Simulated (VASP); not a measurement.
## Fe3Si (space group Fm-3m): computed properties

The numbers are results of r2SCAN meta-GGA, VASP's PBE PAW potentials (set 64) (plane waves; VASP 6.6.1), not measurements.

```
Item                                                                                                    Value
----------------------------------  -------------------------------------------------------------------------
space group                                                                                       Fm-3m (225)
cell                                a = 5.628 Å, b = 5.628 Å, c = 5.628 Å, α = 90.00°, β = 90.00°, γ = 90.00°
volume per atom                                                                                11.14 Å^3/atom
band gap (over mesh and band path)                                   none (metal, semimetal or under 0.01 eV)
cell moment                                                                                           6.53 μB
density                                                                                            7.29 g/cm³
```

Space group Fm-3m (No. 225); a = 5.6277 Å, b = 5.6277 Å, c = 5.6277 Å, α = 90.00°, β = 90.00°, γ = 90.00°

```json
[
 {"atom": "Fe", "site": "8c", "symmetry": "-43m", "x": "0.2500", "y": "0.2500", "z": "0.2500"},
 {"atom": "Fe", "site": "4b", "symmetry": "m-3m", "x": "0.5000", "y": "0.5000", "z": "0.5000"},
 {"atom": "Si", "site": "4a", "symmetry": "m-3m", "x": "0.0000", "y": "0.0000", "z": "0.0000"}
]
```
(The calculation used a cell of 4 atoms; values per cell refer to that cell.)

The run has a spin-polarised start.

The structure comes from a computed database's Fe3Si entry (Fm-3m); how it stands against other phases isn't given here.
